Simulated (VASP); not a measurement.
Band gaps of Mg3Sb2 (a-la2o3) from VASP (PAW), without and with spin-orbit coupling. Semilocal levels are at their own relaxed cell, hybrids and mBJ at PBE's; 0.00 means no gap at that level.   Unless said otherwise, spin-orbit coupling is left out, though it shifts the bands of the heavy elements here.

The cell of the PBEsol run:

```
CELL_PARAMETERS angstrom
      2.27902    -3.94737     0.00000
      2.27902     3.94737     0.00000
      0.00000     0.00000     7.17900
ATOMIC_POSITIONS crystal
  Mg 0.00000 0.00000 0.00000
  Mg 0.33333 0.66667 0.63293
  Mg 0.66667 0.33333 0.36707
  Sb 0.33333 0.66667 0.22389
  Sb 0.66667 0.33333 0.77611
```

```tsv
level	gap without SOC (eV)	gap with SOC (eV)	shift (eV)
PBEsol	0.18	___	___
```

Q: Some entries are withheld; supply them.

A: 
- PBEsol, gap with SOC (eV): 0.00
- PBEsol, shift (eV): -0.18

Only levels that ran to the end are used. Left out are those held back, those with too coarse a band path, GW runs whose mesh misses a band edge, hybrids' fits of cells that aren't cubic and levels without matching references; a question may draw on a part of the rest.

The compound is Mg3Sb2 in the a-la2o3 structure. It was relaxed first. Symmetry was kept, so distortions that lower it aren't found.
